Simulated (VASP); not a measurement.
# Mg27H6C4 in VASP: single point with RPBE

Aim: the single point of Mg27H6C4 with RPBE.

All numbers are computed with VASP 6.6.1; they aren't measurements. Logs are shortened: lines on timing, memory, paths and dates and some standing lists are left out, and cuts for length are marked.

### 1 The cell of the first run

The cell holds a slab with vacuum, 37 atoms: a = 9.630 Å, b = 9.630 Å, c = 25.113 Å, α = 90.00°, β = 90.00°, γ = 60.00°.

### 2 Single point, RPBE

Contents of INCAR:

```
SYSTEM = Mg27H6C4
PREC = Accurate
ENCUT = 520
EDIFF = 1E-6
ISMEAR = -1
SIGMA = 0.05
LREAL = Auto
LASPH = .True.
NELM = 60
ALGO = Normal
ISIF = 2
LWAVE = .False.
LCHARG = .False.
LDIPOL = .True.
IDIPOL = 3
DIPOL = 0.5 0.5 0.504
GGA = RP
NBANDS = 62
KPAR = 4
```

Contents of KPOINTS:

```
regular mesh
0
Gamma
  6 6 1
  0 0 0
```

Contents of POSCAR:

```
Mg27H6C4
1.0
    9.6300000000      0.0000000000      0.0000000000
    4.8150000000      8.3398246384      0.0000000000
    0.0000000000      0.0000000000     25.1130400000
Mg C H
27 4 6
Direct
    0.0000000000      0.0000000000      0.3384695760
    0.0000000000      0.3333333300      0.3384695760
    0.0000000000      0.6666666700      0.3384695760
    0.3333333300      0.0000000000      0.3384695760
    0.3333333300      0.3333333300      0.3384695760
    0.3333333300      0.6666666700      0.3384695760
    0.6666666700      0.0000000000      0.3384695760
    0.6666666700      0.3333333300      0.3384695760
    0.6666666700      0.6666666700      0.3384695760
    0.2234018767      0.2206540779      0.4423989592
    0.2216948284      0.5555071976      0.4418638158
    0.2212233318      0.8909299573      0.4435007930
    0.5554435544      0.2223222110      0.4420768486
    0.5563971032      0.5553299944      0.4419025116
    0.5541484736      0.8893485809      0.4425918412
    0.8892372457      0.2205532531      0.4423943799
    0.8884735953      0.5564142260      0.4420393933
    0.8896741808      0.8893802689      0.4425077059
   -0.0014366782     -0.0003396485      0.5492389926
   -0.0010666237      0.3349797961      0.5442174393
    0.0000524221      0.6661495234      0.5460446666
    0.3345688692      0.0003535880      0.5492341162
    0.3329172235      0.3339301437      0.5460105620
    0.3347412738      0.6643500689      0.5443912401
    0.6668178258     -0.0004360144      0.5452412271
    0.6662514445      0.3340340740      0.5460869697
    0.6671827338      0.6661178229      0.5461731381
    0.3426415999      0.0266305305      0.6705230116
    0.2525873375      0.9555332896      0.6704078696
    0.0799205497      0.0413051011      0.6702762405
   -0.0101858727      0.9702586793      0.6701634815
    0.4721444233     -0.0426711923      0.6717872845
    0.2879319249      0.1560044200      0.6716256228
    0.3115230170      0.8253790136      0.6700300156
    1.0209972794      0.1714623961      0.6698672342
    0.0444493703      0.8408935385      0.6713325897
    0.8602924596      1.0396207350      0.6712377574
```

Potentials or basis: VASP PAW PBE potentials, release 64 (Mg, C, H).

Command:

```
> cat potpaw_PBE.64/Mg/POTCAR potpaw_PBE.64/C/POTCAR potpaw_PBE.64/H/POTCAR > POTCAR
> mpirun -np 4 vasp_std > vasp.out
```

OUTCAR:

```text
SYSTEM = Mg27H6C4
   PREC = Accurate
   ENCUT = 520
   EDIFF = 1E-6
   ISMEAR = -1
   LREAL = Auto
   LASPH = .True.
   NELM = 60
   ISIF = 2
   GGA = RP

 ion  position               nearest neighbor table
   1  0.000  0.000  0.338-  16 3.19  18 3.20   6 3.21   8 3.21   2 3.21   3 3.21   7 3.21   4 3.21
                            12 3.22
   2  0.000  0.333  0.338-  17 3.20  10 3.21  16 3.21   4 3.21   1 3.21   8 3.21   5 3.21   9 3.21
                             3 3.21
   3  0.000  0.667  0.338-  11 3.19  17 3.19  18 3.21   7 3.21   1 3.21   9 3.21   6 3.21   5 3.21
                             2 3.21
   4  0.333  0.000  0.338-  10 3.19  15 3.20   6 3.21   2 3.21   5 3.21   1 3.21   9 3.21   7 3.21
                            12 3.22
   5  0.333  0.333  0.338-  11 3.19  13 3.19  10 3.20   4 3.21   2 3.21   7 3.21   3 3.21   6 3.21
                             8 3.21
   6  0.333  0.667  0.338-  11 3.19  14 3.19   1 3.21   4 3.21   3 3.21   5 3.21   8 3.21   9 3.21
                            12 3.23
   7  0.667  0.000  0.338-  13 3.19  18 3.21  15 3.21   3 3.21   8 3.21   9 3.21   1 3.21   5 3.21
                             4 3.21
   8  0.667  0.333  0.338-  14 3.19  13 3.19  16 3.20   7 3.21   1 3.21   2 3.21   9 3.21   6 3.21
                             5 3.21
   9  0.667  0.667  0.338-  14 3.19  17 3.19  15 3.21   7 3.21   3 3.21   2 3.21   4 3.21   8 3.21
                             6 3.21
  10  0.223  0.221  0.442-  20 3.17  12 3.19  15 3.19   4 3.19  23 3.20   5 3.20  13 3.21   2 3.21
                            11 3.22  16 3.22  17 3.23  22 3.25
  11  0.222  0.556  0.442-  24 3.17   3 3.19   5 3.19   6 3.19  23 3.20  21 3.20  17 3.20  18 3.21
                            13 3.21  10 3.22  14 3.22  12 3.23
[... 25 lines left out ...]
                            22 3.24
  25  0.667  1.000  0.545-  15 3.18  18 3.18  13 3.19  19 3.20  22 3.20  27 3.21  21 3.21  23 3.22
                            26 3.22
  26  0.666  0.334  0.546-  24 3.19  16 3.20  14 3.20  27 3.20  13 3.20  20 3.21  23 3.21  19 3.21
                            25 3.22
  27  0.667  0.666  0.546-  20 3.19  15 3.20  17 3.20  26 3.20  14 3.20  21 3.21  25 3.21  24 3.21
                            22 3.21
  28  0.343  0.027  0.671-  32 1.08  33 1.08  29 1.35
  29  0.253  0.956  0.670-  34 1.09  28 1.35  30 1.44
  30  0.080  0.041  0.670-  35 1.09  31 1.35  29 1.44
  31  0.990  0.970  0.670-  37 1.08  36 1.08  30 1.35
  32  0.472  0.957  0.672-  28 1.08
  33  0.288  0.156  0.672-  28 1.08
  34  0.312  0.825  0.670-  29 1.09
  35  0.021  0.171  0.670-  30 1.09
  36  0.044  0.841  0.671-  31 1.08
  37  0.860  0.040  0.671-  31 1.08

  LATTYP: Found a hexagonal cell.
 ALAT       =     9.6300000000
 C/A-ratio  =     2.6077923157

  Lattice vectors:

 A1 = (  -4.8150000000,  -8.3398246384,   0.0000000000)
 A2 = (   9.6300000000,   0.0000000000,   0.0000000000)
 A3 = (   0.0000000000,   0.0000000000,  25.1130400000)

Analysis of symmetry for initial positions (statically):
=====================================================================
 Subroutine PRICEL returns:
 Original cell was already a primitive cell.

 Routine SETGRP: Setting up the symmetry group for a
 hexagonal supercell.

 Subroutine GETGRP returns: Found  1 space group operations
 (whereof  1 operations were pure point group operations)
 out of a pool of 24 trial point group operations.

The static configuration has the point symmetry C_1 .

Analysis of symmetry for dynamics (positions and initial velocities):
=====================================================================
 Subroutine PRICEL returns:
 Original cell was already a primitive cell.

 Routine SETGRP: Setting up the symmetry group for a
 hexagonal supercell.

 Subroutine GETGRP returns: Found  1 space group operations
 (whereof  1 operations were pure point group operations)
 out of a pool of 24 trial point group operations.

The dynamic configuration has the point symmetry C_1 .

 Subroutine INISYM returns: Found  1 space group operations
 (whereof  1 operations are pure point group operations),
 and found     1 'primitive' translations

----------------------------------------------------------------------------------------

                                     Primitive cell

  volume of cell :    2016.8913

  direct lattice vectors                    reciprocal lattice vectors
     9.630000000  0.000000000  0.000000000     0.103842160 -0.059953299  0.000000000
     4.815000000  8.339824638  0.000000000     0.000000000  0.119906598  0.000000000
     0.000000000  0.000000000 25.113040000     0.000000000  0.000000000  0.039819950

  length of vectors
     9.630000000  9.630000000 25.113040000     0.119906598  0.119906598  0.039819950

  position of ions in fractional coordinates (direct lattice)
     0.000000000  0.000000000  0.338469576
     0.000000000  0.333333330  0.338469576
     0.000000000  0.666666670  0.338469576
     0.333333330  0.000000000  0.338469576
     0.333333330  0.333333330  0.338469576
     0.333333330  0.666666670  0.338469576
[... 29 lines left out ...]
     0.044449370  0.840893538  0.671332590
     0.860292460  0.039620735  0.671237757

  ion indices of the primitive-cell ions
   primitive index   ion index
                 1           1
                 2           2
                 3           3
                 4           4
                 5           5
                 6           6
[... 29 lines left out ...]
                36          36
                37          37

----------------------------------------------------------------------------------------

 KPOINTS: regular mesh

Automatic generation of k-mesh.
 Grid dimensions read from file:
 generate k-points for:    6    6    1

 Generating k-lattice:

  Cartesian coordinates                     Fractional coordinates (reciprocal lattice)
     0.017307027 -0.009992216  0.000000000     0.166666667  0.000000000  0.000000000
     0.000000000  0.019984433  0.000000000     0.000000000  0.166666667  0.000000000
     0.000000000  0.000000000  0.039819950     0.000000000  0.000000000  1.000000000

  Length of vectors
     0.019984433  0.019984433  0.039819950

  Shift w.r.t. Gamma in fractional coordinates (k-lattice)
     0.000000000  0.000000000  0.000000000

 Subroutine IBZKPT returns following result:
 ===========================================

 Found     20 irreducible k-points:

 Following reciprocal coordinates:
            Coordinates               Weight
  0.000000  0.000000  0.000000      1.000000
  0.166667 -0.000000  0.000000      2.000000
  0.166667  0.166667  0.000000      2.000000
  0.000000  0.166667  0.000000      2.000000
  0.333333 -0.000000  0.000000      2.000000
  0.333333  0.333333  0.000000      2.000000
[... 12 lines left out ...]
  0.500000 -0.333333  0.000000      2.000000
 -0.333333  0.333333  0.000000      2.000000
   k-points           NKPTS =     20   k-points in BZ     NKDIM =     20   number of bands    NBANDS=     62
   number of dos      NEDOS =    301   number of ions     NIONS =     37
   total plane-waves  NPLWV = 995328
   dimension x,y,z NGX =    72 NGY =   72 NGZ =  192
   dimension x,y,z NGXF=   144 NGYF=  144 NGZF=  384
   ions per type =              27   4   6
   NGX,Y,Z   is equivalent  to a cutoff of  12.43, 12.43, 12.71 a.u.
   NGXF,Y,Z  is equivalent  to a cutoff of  24.86, 24.86, 25.42 a.u.
 SYSTEM =  Mg27H6C4
   PREC   = accura    normal or accurate (medium, high low for compatibility)
   ISTART =      0    job   : 0-new  1-cont  2-samecut
   ICHARG =      2    charge: 1-file 2-atom 10-const
   ISPIN  =      1    spin polarized calculation?
   LNONCOLLINEAR =      F non collinear calculations
   LSORBIT =      F    spin-orbit coupling
   LASPH  =      T    aspherical Exc in radial PAW
   ENCUT  =  520.0 eV  38.22 Ry    6.18 a.u.  17.91 17.91 46.69*2*pi/ulx,y,z
   NELM   =     60;   NELMIN=  2; NELMDL= -5     # of ELM steps
   EDIFF  = 0.1E-05   stopping-criterion for ELM
   LREAL  =      T    real-space projection
   EDIFFG = 0.1E-04   stopping-criterion for IOM
   NSW    =      0    number of steps for IOM
   IBRION =     -1    ionic relax: 0-MD 1-quasi-New 2-CG
   NFREE  =      0    steps in history (QN), initial steepest desc. (CG)
   ISIF   =      2    stress and relaxation
   ISYM   =      2    0-nonsym 1-usesym 2-fastsym
   POTIM  = 0.5000    time-step for ionic-motion
   TEBEG  =    0.0;   TEEND  =   0.0 temperature during run
   PSTRESS=    0.0 pullay stress
   NELECT =      76.0000    total number of electrons
   NUPDOWN=      -1.0000    fix difference up-down
   EMIN   =  10.00;   EMAX   =-10.00  energy-range for DOS
   EFERMI =   0.00;   METHOD = LEGACY
   ISMEAR =    -1;   SIGMA  =   0.05  broadening in eV -4-tet -1-fermi 0-gaus
   EFERMI_NEDOS =   21; number of points for ismear=-14 and -15
   IALGO  =     38    algorithm
   IMIX   =      4    mixing-type and parameters
     AMIX     =   0.40;   BMIX     =  1.00
     AMIX_MAG =   1.60;   BMIX_MAG =  1.00
  volume/ion in A,a.u.               =      54.51       367.86
  Fermi-wavevector in a.u.,A,eV,Ry     =   0.548848  1.037172  4.098535  0.301234
  Thomas-Fermi vector in A             =   1.579719
   LORBIT       =      0    0 simple, 1 ext, 2 COOP (PROOUT), +10 PAW based schemes
   GGA     = RP    functional components
   LHFCALC =     F    Hartree Fock is set to
   AEXX    =    0.0000 exact exchange contribution
   IVDW    =     0    specifies the selected vdW correction
   LEPSILON=     F    determine dielectric tensor
   LRPA    =     F    only Hartree local field effects (RPA)
 non-spin polarized calculation
  energy-cutoff  :      520.00
  volume of cell :     2016.89
 maximum number of plane-waves:     54341
   NGX = 35   NGY = 35   NGZ = 93

 dipolmoment           0.000000      0.000000      0.429341 electrons x Angstroem

 number of electron      76.0000000 magnetization

 dipolmoment           0.000000      0.000000     -0.173692 electrons x Angstroem

 Free energy of the ion-electron system (eV)
  ---------------------------------------------------
  ext. energy  EPLUGINS =         0.00000000
  ---------------------------------------------------
  free energy    TOTEN  =       -87.02920800 eV

  energy without entropy =      -86.89705384  energy(sigma->0) =      -86.96313092

 E-fermi :  -1.3289     XC(G=0):  -3.6591

 val. band max:       -1.3350757733   @ k =   0.0000   0.0000   0.0000
 cond. band min:      -1.3077226564   @ k =  -0.3333   0.3333   0.0000
 fundamental gap:      0.0273531169
 Fermi energy:        -1.3288614753

 k-point     1 :       0.0000    0.0000    0.0000
  band No.  band energies     occupation
      1     -18.4741      2.00000
      2     -16.5521      2.00000
      3     -13.3310      2.00000
      4     -11.9281      2.00000
      5      -9.7279      2.00000
      6      -9.6549      2.00000
[... 1049 lines left out ...]
     49       0.4844      0.00000
     50       0.5417      0.00000
 [bands above 50 left out]

------------------------ aborting loop because EDIFF is reached ----------------------------------------

 vacuum level on the upper side and lower side of the slab       (xc-potential included)        -0.251         0.112

  FORCE on cell =-STRESS in cart. coord.  units (eV):
  Direction    XX          YY          ZZ          XY          YZ          ZX
  --------------------------------------------------------------------------------------
  -------------------------------------------------------------------------------------
  Total       -3.2711972     -4.3126354      5.1676400      0.2683748     -0.0128321      0.0153922
  in kB       -2.5985723     -3.4258696      4.1050679      0.2131914     -0.0101935      0.0122273
  external PRESSURE =      -0.6397914 kB  Pullay stress =       0.0000000 kB

 VOLUME and BASIS-vectors are now :
 -----------------------------------------------------------------------------
  energy-cutoff  :      520.00
  volume of cell :     2016.89
      direct lattice vectors                 reciprocal lattice vectors
     9.630000000  0.000000000  0.000000000     0.103842160 -0.059953299  0.000000000
     4.815000000  8.339824638  0.000000000     0.000000000  0.119906598  0.000000000
     0.000000000  0.000000000 25.113040000     0.000000000  0.000000000  0.039819950

 POSITION                                       TOTAL-FORCE (eV/Angst)
 -----------------------------------------------------------------------------------
      0.00000      0.00000      8.50000        -0.000070     -0.006525     -0.069414
      1.60500      2.77994      8.50000         0.001849      0.011492     -0.093316
      3.21000      5.55988      8.50000        -0.013603      0.001205     -0.108926
      3.21000      0.00000      8.50000         0.000231     -0.007712     -0.068299
      4.81500      2.77994      8.50000         0.007818      0.002194     -0.102524
      6.42000      5.55988      8.50000        -0.000585      0.002755     -0.090514
[... 29 lines left out ...]
      4.47695      7.01290     16.85920        -0.069992     -0.282210      0.021385
      8.47539      0.33043     16.85682        -0.267726      0.135202      0.020935
 -----------------------------------------------------------------------------------
    total drift:                               -0.002407     -0.001203     -0.024316

  FREE ENERGIE OF THE ION-ELECTRON SYSTEM (eV)
  ---------------------------------------------------
  free  energy   TOTEN  =       -87.0292080009 eV

  energy  without entropy=      -86.8970538370  energy(sigma->0) =      -86.96313092

 vacuum level on the upper side and lower side of the slab         1.954         2.324
```

It took 50 min on 4 MPI ranks of Intel Xeon Platinum 8259CL at 2.50GHz (Skylake/Cascade Lake), shared host; peak memory 2.9 GiB.

Results:

| Property | Result |
| --- | --- |
| Free energy | -87.0292 eV |
| Largest force | 0.433 eV/Å |
| Band gap on the k mesh | zero (bands 38 and 39 overlap by 0.32 eV) |

Forces in eV/Å, atoms in the order of the input:
```
Mg   0.000 -0.007 -0.069
Mg   0.002  0.011 -0.093
Mg  -0.014  0.001 -0.109
Mg   0.000 -0.008 -0.068
Mg   0.008  0.002 -0.103
Mg  -0.001  0.003 -0.091
Mg   0.000 -0.006 -0.104
Mg  -0.010 -0.003 -0.102
Mg   0.015  0.007 -0.108
Mg   0.019  0.036 -0.002
Mg   0.003 -0.021  0.001
Mg   0.000 -0.026  0.005
Mg  -0.001  0.030  0.001
Mg  -0.003 -0.019  0.000
Mg   0.014 -0.015  0.003
Mg  -0.018  0.037  0.003
Mg   0.000 -0.001  0.004
Mg  -0.014 -0.017  0.002
Mg  -0.017  0.001  0.049
Mg   0.002  0.034  0.059
Mg  -0.008 -0.019  0.065
Mg   0.018  0.001  0.049
Mg   0.014  0.007  0.068
Mg  -0.002 -0.029  0.056
Mg   0.000  0.016  0.078
Mg  -0.016  0.012  0.065
Mg   0.010 -0.024  0.062
C    0.396  0.165  0.036
C   -0.211 -0.222  0.052
C    0.213  0.225  0.054
C   -0.398 -0.169  0.033
H    0.267 -0.136  0.022
H    0.069  0.283  0.021
H   -0.004 -0.278  0.010
H    0.004  0.278  0.010
H   -0.070 -0.282  0.021
H   -0.268  0.135  0.021
```

Caveat: the PAW data sets were made with another functional, which shifts forces and pressure a little.
